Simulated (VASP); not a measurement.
# BeB2 (Fm-3m) in VASP: relaxation of cell and atoms with PBEsol

Aim: the relaxation of cell and atoms of BeB2 with PBEsol.

Program: VASP 6.6.1. These are calculated values, not measurements. Logs are shortened: lines on timing, memory, paths and dates and some standing lists are left out, and cuts for length are marked.

### 1 The cell of the first run

It takes space group Fm-3m (No. 225, cubic). The conventional cell has a = 4.362 Å, b = 4.362 Å, c = 4.362 Å, α = 90.00°, β = 90.00°, γ = 90.00°. Within 2.5 Å of Be (site symmetry m-3m) lie 8 B at 1.89 Å. B (site symmetry -43m) has 4 Be at 1.89 Å and 6 B at 2.18 Å within 2.5 Å.

### 2 Relaxation of cell and atoms, PBEsol

The input, INCAR:

```
  PREC = Accurate
  ENCUT = 600
  EDIFF = 1E-6
  ISMEAR = -1
  SIGMA = 0.1
  LREAL = False
  LASPH = True
  NELM = 100
  ALGO = Normal
  ISIF = 3
  LWAVE = False
  LCHARG = False
  GGA = PS
  IBRION = 2
  NSW = 80
  EDIFFG = -0.01
```

The input, KPOINTS:

```
Automatic mesh
0
Gamma
  17 17 17
```

The input, POSCAR:

```
BeB2
1.0
    0.0000000000      2.1810211098      2.1810211098
    2.1810211098      0.0000000000      2.1810211098
    2.1810211098      2.1810211098      0.0000000000
Be B
1 2
Direct
    0.0000000000      0.0000000000      0.0000000000
    0.2500000000      0.2500000000      0.2500000000
    0.7500000000      0.7500000000      0.7500000000
```

Potentials or basis: VASP PAW PBE potentials, release 64 (Be, B).

On the command line:

```console
cat potpaw_PBE.64/Be/POTCAR potpaw_PBE.64/B/POTCAR > POTCAR
mpirun -np 1 vasp_std > vasp.out
```

OUTCAR:

```text
PREC = Accurate
   ENCUT = 600
   EDIFF = 1E-6
   ISMEAR = -1
   LREAL = False
   LASPH = True
   NELM = 100
   ISIF = 3
   GGA = PS
   IBRION = 2
   NSW = 80
   EDIFFG = -0.01

 ion  position               nearest neighbor table
   1  0.000  0.000  0.000-   2 1.89   3 1.89   3 1.89   3 1.89   3 1.89   2 1.89   2 1.89   2 1.89

   2  0.250  0.250  0.250-   1 1.89   1 1.89   1 1.89   1 1.89
   3  0.750  0.750  0.750-   1 1.89   1 1.89   1 1.89   1 1.89

  LATTYP: Found a face centered cubic cell.
 ALAT       =     4.3620422196

  Lattice vectors:

 A1 = (   0.0000000000,   2.1810211098,   2.1810211098)
 A2 = (   2.1810211098,   0.0000000000,   2.1810211098)
 A3 = (   2.1810211098,   2.1810211098,   0.0000000000)

Analysis of symmetry for initial positions (statically):
=====================================================================
 Subroutine PRICEL returns:
 Original cell was already a primitive cell.

 Routine SETGRP: Setting up the symmetry group for a
 face centered cubic supercell.

 Subroutine GETGRP returns: Found 48 space group operations
 (whereof 48 operations were pure point group operations)
 out of a pool of 48 trial point group operations.

The static configuration has the point symmetry O_h .

Analysis of symmetry for dynamics (positions and initial velocities):
=====================================================================
 Subroutine PRICEL returns:
 Original cell was already a primitive cell.

 Routine SETGRP: Setting up the symmetry group for a
 face centered cubic supercell.

 Subroutine GETGRP returns: Found 48 space group operations
 (whereof 48 operations were pure point group operations)
 out of a pool of 48 trial point group operations.

The dynamic configuration has the point symmetry O_h .

 Subroutine INISYM returns: Found 48 space group operations
 (whereof 48 operations are pure point group operations),
 and found     1 'primitive' translations

----------------------------------------------------------------------------------------

                                     Primitive cell

  volume of cell :      20.7496

  direct lattice vectors                    reciprocal lattice vectors
[... 152 lines left out ...]
  energy-cutoff  :      600.00
  volume of cell :       20.75
      direct lattice vectors                 reciprocal lattice vectors
     0.000000000  2.181021110  2.181021110    -0.229250418  0.229250418  0.229250418
     2.181021110  0.000000000  2.181021110     0.229250418 -0.229250418  0.229250418
     2.181021110  2.181021110  0.000000000     0.229250418  0.229250418 -0.229250418

 POSITION                                       TOTAL-FORCE (eV/Angst)
 -----------------------------------------------------------------------------------
      0.00000      0.00000      0.00000        -0.000000      0.000000     -0.000000
      1.09051      1.09051      1.09051        -0.000000     -0.000000      0.000000
      3.27153      3.27153      3.27153         0.000000      0.000000     -0.000000
 -----------------------------------------------------------------------------------
    total drift:                                0.000000      0.000000     -0.000000

  FREE ENERGIE OF THE ION-ELECTRON SYSTEM (eV)
  ---------------------------------------------------
  free  energy   TOTEN  =       -16.0334097469 eV

  energy  without entropy=      -16.0130164519  energy(sigma->0) =      -16.02321310

--------------------------------------- Ionic step        2  -------------------------------------------

 number of electron       8.0000000 magnetization

 Free energy of the ion-electron system (eV)
  ---------------------------------------------------
  ext. energy  EPLUGINS =         0.00000000
  ---------------------------------------------------
  free energy    TOTEN  =       -16.03345429 eV

  energy without entropy =      -16.01305445  energy(sigma->0) =      -16.02325437

 E-fermi :   7.3856     XC(G=0): -11.7958

 val. band max:        7.3763361000   @ k =   0.0588   0.0000   0.0000
 cond. band min:       7.4141752362   @ k =  -0.4118   0.4118   0.0000
 fundamental gap:      0.0378391362
 Fermi energy:         7.3856068351

 k-point     1 :       0.0000    0.0000    0.0000
  band No.  band energies     occupation
      1      -7.4371      2.00000
      2       7.4484      0.69612
      3       7.4484      0.69612
      4       7.4484      0.69612
      5      11.2323      0.00000
      6      11.2323      0.00000
      7      11.2323      0.00000
      8      14.2650      0.00000
[... 243 lines left out ...]
 k-point    24 :      -0.1176    0.0588    0.0000
  band No.  band energies     occupation
      1      -7.0432      2.00000
      2       5.1688      2.00000
      3       6.2103      1.99998
      4       7.7537      0.04917
      5      10.4389      0.00000
      6      11.8572      0.00000
      7      12.5008      0.00000
      8      14.8612      0.00000

 [... further k-points ...]

------------------------ aborting loop because EDIFF is reached ----------------------------------------

  FORCE on cell =-STRESS in cart. coord.  units (eV):
  Direction    XX          YY          ZZ          XY          YZ          ZX
  --------------------------------------------------------------------------------------
  -------------------------------------------------------------------------------------
  Total       -0.0069531     -0.0069531     -0.0069531      0.0000000     -0.0000000      0.0000000
  in kB       -0.5356575     -0.5356575     -0.5356575      0.0000000     -0.0000000      0.0000000
  external PRESSURE =      -0.5356575 kB  Pullay stress =       0.0000000 kB

 VOLUME and BASIS-vectors are now :
 -----------------------------------------------------------------------------
  energy-cutoff  :      600.00
  volume of cell :       20.80
      direct lattice vectors                 reciprocal lattice vectors
     0.000000000  2.182681194  2.182681194    -0.229076056  0.229076056  0.229076056
     2.182681194  0.000000000  2.182681194     0.229076056 -0.229076056  0.229076056
     2.182681194  2.182681194  0.000000000     0.229076056  0.229076056 -0.229076056

 POSITION                                       TOTAL-FORCE (eV/Angst)
 -----------------------------------------------------------------------------------
      2.18268      0.00000      2.18268        -0.000000     -0.000000      0.000000
      1.09134      1.09134      1.09134        -0.000000     -0.000000     -0.000000
      3.27402      3.27402      3.27402         0.000000      0.000000      0.000000
 -----------------------------------------------------------------------------------
    total drift:                                0.000000      0.000000     -0.000000

  FREE ENERGIE OF THE ION-ELECTRON SYSTEM (eV)
  ---------------------------------------------------
  free  energy   TOTEN  =       -16.0334542851 eV

  energy  without entropy=      -16.0130544501  energy(sigma->0) =      -16.02325437

 reached required accuracy - stopping structural energy minimisation
```

OSZICAR:

```text
N       E                     dE             d eps       ncg     rms          rms(c)
DAV:   1     0.594369573367E+01    0.59437E+01   -0.46543E+03  2640   0.101E+03
DAV:   2    -0.161426297964E+02   -0.22086E+02   -0.21581E+02  4248   0.138E+02
DAV:   3    -0.163149366285E+02   -0.17231E+00   -0.17045E+00  3136   0.129E+01
DAV:   4    -0.163153516166E+02   -0.41499E-03   -0.41494E-03  4536   0.514E-01
DAV:   5    -0.163153519799E+02   -0.36332E-06   -0.36278E-06  3096   0.625E-03    0.323E+00
DAV:   6    -0.161036652597E+02    0.21169E+00   -0.19569E-01  3544   0.354E+00    0.182E+00
DAV:   7    -0.160342906733E+02    0.69375E-01   -0.15681E-01  3304   0.287E+00    0.321E-01
DAV:   8    -0.160334104906E+02    0.88018E-03   -0.28646E-03  3848   0.475E-01    0.345E-02
DAV:   9    -0.160334057209E+02    0.47697E-05   -0.13457E-04  3600   0.825E-02    0.127E-02
DAV:  10    -0.160334097669E+02   -0.40460E-05   -0.91813E-06  3240   0.281E-02    0.150E-03
DAV:  11    -0.160334097469E+02    0.19965E-07   -0.29397E-08  2264   0.204E-03
   1 F= -.16033410E+02 E0= -.16023213E+02  d E =-.160334E+02
       N       E                     dE             d eps       ncg     rms          rms(c)
DAV:   1    -0.160334647445E+02   -0.54978E-04   -0.79074E-04  3416   0.340E-01    0.181E-02
DAV:   2    -0.160334578120E+02    0.69326E-05   -0.60065E-06  3520   0.249E-02    0.991E-03
DAV:   3    -0.160334545005E+02    0.33115E-05   -0.55503E-06  3528   0.189E-02    0.112E-03
DAV:   4    -0.160334542851E+02    0.21542E-06   -0.27413E-07  1472   0.343E-03
   2 F= -.16033454E+02 E0= -.16023254E+02  d E =-.445382E-04
```

CONTCAR:

```text
BeB2
   1.00000000000000
     0.0000000000000000    2.1826811941365691    2.1826811941365691
     2.1826811941365691    0.0000000000000000    2.1826811941365691
     2.1826811941365691    2.1826811941365691    0.0000000000000000
  Be              B
     1     2
Direct
     0.0000000000000000    1.0000000000000000    0.0000000000000000
     0.2500000000000000    0.2500000000000000    0.2500000000000000
     0.7500000000000000    0.7500000000000000    0.7500000000000000

  0.00000000E+00  0.00000000E+00  0.00000000E+00
  0.00000000E+00  0.00000000E+00  0.00000000E+00
  0.00000000E+00  0.00000000E+00  0.00000000E+00
```

Wall time 37 s (1 thread of Oxide Virtual Turin-like, shared host); peak memory 0.14 GiB.

What came out:

```yaml
Free_energy: -16.0335 eV
Relaxed_volume: 6.93 Å³/atom
Relaxed_cell: a = 3.087 Å, b = 3.087 Å, c = 3.087 Å, α = 60.00°, β = 60.00°, γ = 60.00°
Space_group_after_relaxing_to_0.1_Å: Fm-3m (No. 225)
Energy_gained_by_relaxing: 0.0 meV/atom
Ionic_steps: 2
Pressure_after_relaxing: -0.1 GPa
Band_gap_on_the_k_mesh: zero (bands 4 and 5 overlap by 2.42 eV)
```

Final structure:
```cif
data_structure
_symmetry_space_group_name_H-M 'P 1'
_symmetry_Int_Tables_number 1
_cell_length_a 3.0868
_cell_length_b 3.0868
_cell_length_c 3.0868
_cell_angle_alpha 60.000
_cell_angle_beta 60.000
_cell_angle_gamma 60.000
_cell_volume 20.80
loop_
_atom_site_label
_atom_site_type_symbol
_atom_site_fract_x
_atom_site_fract_y
_atom_site_fract_z
_atom_site_occupancy
Be1 Be 0.00000 0.00000 0.00000 1
B1 B 0.25000 0.25000 0.25000 1
B2 B 0.75000 0.75000 0.75000 1
```

Levels at points of the mesh, in eV from the Fermi level:
```
           k point  band 1  band 2  band 3  band 4  band 5  band 6  band 7  band 8
(0.00, 0.00, 0.00)  -14.82    0.06    0.06    0.06    3.85    3.85    3.85    6.88
```

Caveat: the PAW data sets were made with another functional, which shifts forces and pressure a little.

The gap in the log of VASP goes by the Fermi energy; the results here count the filled bands.